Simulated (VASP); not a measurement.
Calculation: optB88-vdW, VASP's PBE PAW potentials (set 64) (plane waves; VASP 6.6.1).

VASP ran on this input.

KPOINTS:
```
Automatic
0
G
 16 16 8
```

POSCAR:
```
Zn
1
    1.3455062969    -2.3304857005     0.0000000000
    1.3455062969     2.3304857005     0.0000000000
    0.0000000000     0.0000000000     5.0061192372
Zn
2
Direct
  0.3333330000   0.6666670000   0.2500000000
  0.6666670000   0.3333330000   0.7500000000
```

**INCAR**
```
ISIF = 4
SIGMA = 0.1
ENCUT = 520   # plane-wave cut-off (eV)
EDIFFG = -0.01   # ionic stop
LASPH = .TRUE.   # aspherical one-centre terms
ISMEAR = 1
GGA = BO
NSW = 30   # most ionic steps
IBRION = 2
PARAM1 = 0.1833333333
ALGO = Normal   # blocked Davidson
LUSE_VDW = .TRUE.
PREC = Accurate
NELM = 100
LCHARG = .FALSE.
LMAXMIX = 4   # l cut-off of mixed one-centre charges
EDIFF = 1E-7   # SCF stop (eV)
SYSTEM = Zn
LREAL = .FALSE.
LWAVE = .FALSE.
PARAM2 = 0.22
AGGAC = 0.0
```

POTCAR, in this order: Zn (PBE.64 set). Program: vasp_std.

What VASP printed:

**OSZICAR**
```
       N       E                     dE             d eps       ncg     rms          rms(c)
DAV:   1     0.104575333163E+03    0.10458E+03   -0.12949E+04  4840   0.235E+03
DAV:   2     0.697600302219E+01   -0.97599E+02   -0.96180E+02  4952   0.305E+02
DAV:   3     0.404083381494E+01   -0.29352E+01   -0.29315E+01  5928   0.640E+01
DAV:   4     0.403166633113E+01   -0.91675E-02   -0.91671E-02  5824   0.372E+00
DAV:   5     0.403165263484E+01   -0.13696E-04   -0.13696E-04  5776   0.117E-01    0.349E+00
DAV:   6     0.417534662506E+01    0.14369E+00   -0.69333E-01  4984   0.180E+01    0.260E+00
DAV:   7     0.418314388592E+01    0.77973E-02   -0.22253E-02  5824   0.263E+00    0.133E+00
DAV:   8     0.418642432597E+01    0.32804E-02   -0.25728E-03  5696   0.743E-01    0.449E-02
DAV:   9     0.418634455293E+01   -0.79773E-04   -0.33188E-04  6000   0.228E-01    0.314E-02
DAV:  10     0.418633376946E+01   -0.10783E-04   -0.28083E-05  5464   0.652E-02    0.407E-03
DAV:  11     0.418633402586E+01    0.25639E-06   -0.17939E-07  4936   0.508E-03    0.187E-03
DAV:  12     0.418633419741E+01    0.17155E-06   -0.15470E-07  4392   0.411E-03    0.192E-04
DAV:  13     0.418633417801E+01   -0.19400E-07   -0.61984E-09  2872   0.925E-04
   1 F= 0.41863342E+01 E0= 0.41863184E+01  d E =0.418633E+01
       N       E                     dE             d eps       ncg     rms          rms(c)
DAV:   1     0.417860450160E+01   -0.77297E-02   -0.14277E-01  5576   0.364E+00    0.515E-01
DAV:   2     0.418295946576E+01    0.43550E-02   -0.41384E-03  5176   0.126E+00    0.310E-01
DAV:   3     0.418533062390E+01    0.23712E-02   -0.30295E-03  6664   0.965E-01    0.326E-02
DAV:   4     0.418530099892E+01   -0.29625E-04   -0.39122E-04  5000   0.240E-01    0.224E-02
DAV:   5     0.418530190009E+01    0.90116E-06   -0.50349E-06  5856   0.535E-02    0.298E-03
DAV:   6     0.418530204003E+01    0.13994E-06   -0.58380E-07  5080   0.144E-02    0.918E-04
DAV:   7     0.418530203861E+01   -0.14184E-08   -0.33549E-08  2664   0.234E-03
   2 F= 0.41853020E+01 E0= 0.41852488E+01  d E =-.103214E-02
       N       E                     dE             d eps       ncg     rms          rms(c)
DAV:   1     0.416458017200E+01   -0.20722E-01   -0.42836E-01  5576   0.630E+00    0.890E-01
DAV:   2     0.417766846530E+01    0.13088E-01   -0.12515E-02  5184   0.213E+00    0.537E-01
DAV:   3     0.418479264898E+01    0.71242E-02   -0.93454E-03  6648   0.166E+00    0.567E-02
DAV:   4     0.418470640860E+01   -0.86240E-04   -0.11681E-03  5000   0.412E-01    0.396E-02
DAV:   5     0.418470922062E+01    0.28120E-05   -0.16673E-05  5856   0.934E-02    0.574E-03
DAV:   6     0.418470962937E+01    0.40874E-06   -0.20855E-06  5352   0.280E-02    0.160E-03
DAV:   7     0.418470965178E+01    0.22406E-07   -0.92162E-08  3256   0.298E-03
   3 F= 0.41847097E+01 E0= 0.41845929E+01  d E =-.162453E-02
       N       E                     dE             d eps       ncg     rms          rms(c)
DAV:   1     0.418392866891E+01   -0.78096E-03   -0.15983E-02  5568   0.122E+00    0.172E-01
DAV:   2     0.418442059242E+01    0.49192E-03   -0.45187E-04  5160   0.417E-01    0.104E-01
DAV:   3     0.418468195278E+01    0.26136E-03   -0.33544E-04  6584   0.319E-01    0.110E-02
DAV:   4     0.418467869312E+01   -0.32597E-05   -0.44056E-05  4960   0.813E-02    0.735E-03
DAV:   5     0.418467872189E+01    0.28772E-07   -0.52224E-07  5800   0.162E-02
   4 F= 0.41846787E+01 E0= 0.41845819E+01  d E =-.165546E-02
```

### OUTCAR
```
------------------------ aborting loop because EDIFF is reached ----------------------------------------
  FORCE on cell =-STRESS in cart. coord.  units (eV):
  Direction    XX          YY          ZZ          XY          YZ          ZX
  --------------------------------------------------------------------------------------
  Total       -0.3327864     -0.3327865     -0.3320183      0.0000000      0.0000000      0.0000000
  in kB      -16.9829349    -16.9829409    -16.9437375      0.0000000      0.0000000      0.0000000
  external PRESSURE =     -16.9698711 kB  Pullay stress =       0.0000000 kB
  volume of cell :       31.40
      direct lattice vectors                 reciprocal lattice vectors
     1.338111905 -2.317678211 -0.000000000     0.373660826 -0.215733141 -0.000000000
     1.338111905  2.317678211  0.000000000     0.373660826  0.215733141  0.000000000
     0.000000000 -0.000000000  5.061599682     0.000000000 -0.000000000  0.197565999
 POSITION                                       TOTAL-FORCE (eV/Angst)
 -----------------------------------------------------------------------------------
      1.33811      0.77256      1.26540         0.000000     -0.000000      0.000000
      1.33811     -0.77256      3.79620        -0.000000      0.000000      0.000000
 -----------------------------------------------------------------------------------
    total drift:                               -0.000000      0.000080      0.000003
  FREE ENERGIE OF THE ION-ELECTRON SYSTEM (eV)
  ---------------------------------------------------
  free  energy   TOTEN  =         4.1846787219 eV

  energy  without entropy=        4.1843883363  energy(sigma->0) =        4.18458193

 reached required accuracy - stopping structural energy minimisation
```
(Selected blocks of OUTCAR.)

File CONTCAR:
```
Zn
   1.00000000000000
     1.3381119049937984   -2.3176782109196394   -0.0000000000000000
     1.3381119049937984    2.3176782109196394    0.0000000000000000
     0.0000000000000000   -0.0000000000000000    5.0615996823130409
  Zn
     2
Direct
     0.3333330000000032    0.6666669999999968    0.2500000000000000
     0.6666669999999968    0.3333330000000032    0.7500000000000000
```

**OUTCAR**
```
 val. band max:        2.6373304616   @ k =   0.3750   0.1250   0.0000

 cond. band min:       2.7604381053   @ k =   0.3125   0.1250   0.0000


 Fermi energy:         2.7517271192

 k-point     1 :       0.0000    0.0000    0.0000
  band No.  band energies     occupation
      1      -7.3840      2.00000
      2      -5.8639      2.00000
      3      -5.2379      2.00000
      4      -4.9987      2.00000
      5      -4.9987      2.00000
      6      -4.9572      2.00000
      7      -4.9571      2.00000
      8      -4.6311      2.00000
      9      -4.6311      2.00000
     10      -4.4532      2.00000
     11      -4.4532      2.00000
     12      -0.6811      2.00000
     13      -0.6336      2.00000
     14      15.3776      0.00000
     15      19.3071      0.00000
     16      19.9673      0.00000

 k-point     2 :       0.0625    0.0000    0.0000
  band No.  band energies     occupation
      1      -7.2687      2.00000
      2      -5.8148      2.00000
      3      -5.2257      2.00000
      4      -5.0102      2.00000
      5      -4.9724      2.00000
      6      -4.9691      2.00000
      7      -4.9319      2.00000
      8      -4.6543      2.00000
      9      -4.6409      2.00000
     10      -4.5096      2.00000
     11      -4.4525      2.00000
     12      -0.5714      2.00000
     13      -0.5079      2.00000
     14      15.4967      0.00000
     15      18.0297      0.00000
     16      18.9737      0.00000

 k-point     3 :       0.1250    0.0000    0.0000
  band No.  band energies     occupation
      1      -6.9292      2.00000
      2      -5.6850      2.00000
      3      -5.1973      2.00000
      4      -5.0356      2.00000
      5      -4.9890      2.00000
      6      -4.8966      2.00000
      7      -4.8595      2.00000
      8      -4.7417      2.00000
      9      -4.6673      2.00000
     10      -4.6267      2.00000
     11      -4.4517      2.00000
     12      -0.3739      2.00000
     13      -0.0202      2.00000
...
```

The compound is Zn in the hcp structure. This cell is one point of a volume scan, at 1.03 of the reference volume. Symmetry was kept, so distortions that lower it aren't found.
